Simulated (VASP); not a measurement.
Level of theory: PBEsol GGA, VASP's PBE PAW potentials (set 64) (plane waves; VASP).

Input for VASP

**POSCAR**
```
LaP
1
    0.0000000000     2.9883325273     2.9883325273
    2.9883325273     0.0000000000     2.9883325273
    2.9883325273     2.9883325273     0.0000000000
P La
1 1
Direct
  0.5000000000   0.5000000000   0.5000000000
  0.0000000000   0.0000000000   0.0000000000
```

### INCAR
```
SYSTEM = LaP
PREC = Accurate; ENCUT = 400; LREAL = .FALSE.
LASPH = .TRUE.; ICHARG = 11
EDIFF = 1E-7; NELM = 100; ALGO = Normal
LMAXMIX = 6
ISMEAR = 0; SIGMA = 0.05
GGA = PS
LWAVE = .FALSE.; LCHARG = .FALSE.; LORBIT = 11
```

### KPOINTS
```
k-points along high-symmetry lines
15
Line-mode
Reciprocal
  0.000000   0.000000   0.000000 ! GAMMA
  0.500000   0.000000   0.500000 ! X

  0.500000   0.000000   0.500000 ! X
  0.625000   0.250000   0.625000 ! U

  0.375000   0.375000   0.750000 ! K
  0.000000   0.000000   0.000000 ! GAMMA

  0.000000   0.000000   0.000000 ! GAMMA
  0.500000   0.500000   0.500000 ! L

  0.500000   0.500000   0.500000 ! L
  0.500000   0.250000   0.750000 ! W

  0.500000   0.250000   0.750000 ! W
  0.500000   0.000000   0.500000 ! X
```

POTCAR, in this order: P La (PBE.64 set). Program: vasp_std. Read from the step before: CHGCAR.

What VASP printed:

OSZICAR:
```
       N       E                     dE             d eps       ncg     rms          rms(c)
DAV:   1     0.127406751008E+03    0.12741E+03   -0.49717E+03  2160   0.141E+03
DAV:   2    -0.797293407778E+00   -0.12820E+03   -0.12505E+03  3008   0.238E+02
DAV:   3    -0.115871865623E+02   -0.10790E+02   -0.10421E+02  3136   0.101E+02
DAV:   4    -0.123023184598E+02   -0.71513E+00   -0.69499E+00  3992   0.211E+01
DAV:   5    -0.123423894819E+02   -0.40071E-01   -0.37960E-01  3268   0.458E+00
DAV:   6    -0.123456259547E+02   -0.32365E-02   -0.32340E-02  3944   0.136E+00
DAV:   7    -0.123457898352E+02   -0.16388E-03   -0.16386E-03  3240   0.288E-01
DAV:   8    -0.123458038055E+02   -0.13970E-04   -0.13971E-04  3944   0.988E-02
DAV:   9    -0.123458045754E+02   -0.76990E-06   -0.77018E-06  3220   0.192E-02
DAV:  10    -0.123458046489E+02   -0.73567E-07   -0.73636E-07  3488   0.674E-03
   1 F= -.12345805E+02 E0= -.12343625E+02  d E =-.435833E-02
```

### OUTCAR
```
 val. band max:        6.6483429232   @ k =   0.0357   0.0357   0.0357

 cond. band min:       6.6649498114   @ k =   0.0268   0.0268   0.0536



 k-point     1 :       0.0000    0.0000    0.0000
  band No.  band energies     occupation
      1     -25.0475      2.00000
      2      -8.5650      2.00000
      3      -8.5650      2.00000
      4      -8.5650      2.00000
      5      -2.6308      2.00000
      6       6.6954      0.35265
      7       6.6954      0.35265
      8       6.6954      0.35265
      9       8.3133      0.00000
     10       8.3133      0.00000
     11       8.3133      0.00000
     12       9.2986      0.00000

 k-point     2 :       0.0357    0.0000    0.0357
  band No.  band energies     occupation
      1     -25.0466      2.00000
      2      -8.5764      2.00000
      3      -8.5678      2.00000
      4      -8.5678      2.00000
      5      -2.6051      2.00000
      6       6.5346      1.99970
      7       6.6693      0.84743
      8       6.6693      0.84743
      9       8.2609      0.00000
     10       8.3706      0.00000
     11       8.3708      0.00000
     12       9.3916      0.00000

 k-point     3 :       0.0714    0.0000    0.0714
  band No.  band energies     occupation
      1     -25.0439      2.00000
      2      -8.6090      2.00000
      3      -8.5762      2.00000
      4      -8.5762      2.00000
      5      -2.5318      2.00000
      6       6.1513      2.00000
      7       6.6038      1.90357
      8       6.6038      1.90357
      9       8.1227      0.00000
     10       8.5267      0.00000
     11       8.5267      0.00000
     12       9.2666      0.00000

 k-point     4 :       0.1071    0.0000    0.1071
  band No.  band energies     occupation
      1     -25.0395      2.00000
      2      -8.6590      2.00000
      3      -8.5895      2.00000
      4      -8.5895      2.00000
      5      -2.4216      2.00000
      6       5.6968      2.00000
      7       6.5235      1.99992
...
```

The density is held fixed in this step, so its total energy and stress have no physical meaning. LaP comes out metallic here, without a gap: bands cross the Fermi level, and the printed "val. band max" and "cond. band min" are only the nearest levels below and above it. That Fermi level and the occupations come from the k-points along the lines, not from a regular mesh.

The structure comes from a measured LaP entry (Fm-3m) of the Crystallography Open Database, whose conditions weren't checked. It was relaxed first.
